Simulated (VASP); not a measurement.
Input:

```xyz
4
Lattice="1.8303 -3.1702 0.0000 1.8303 3.1702 0.0000 0.0000 0.0000 11.7030" Properties=species:S:1:pos:R:3 pbc="T T T"
La     0.0000     0.0000     5.8515
La     0.0000     0.0000     0.0000
La     1.8303     1.0567     2.9258
La     1.8303    -1.0567     8.7773
```

Calculation: PBEsol GGA, VASP's PBE PAW potentials (set 64) (plane waves; VASP 6.6.1). Settings: 520 eV cut-off, 11×11×3 Γ-centred mesh, tetrahedra with Blöchl corrections, potentials La.

The cores are frozen, which limits the accuracy of field gradients.

**Question.** Give the principal components of the electric field gradient (V/Å²) and the asymmetry η at each nucleus.

**Answer.** 
```csv
atom,Vxx,Vyy,Vzz,η
La1,-14.6,-14.6,29.1,0.00
La2,-14.6,-14.6,29.1,0.00
La3,-17.0,-17.0,34.0,0.00
La4,-17.0,-17.0,34.0,0.00
```

The compound is La in the dhcp structure. It was relaxed first, which changed the volume by -9 %.
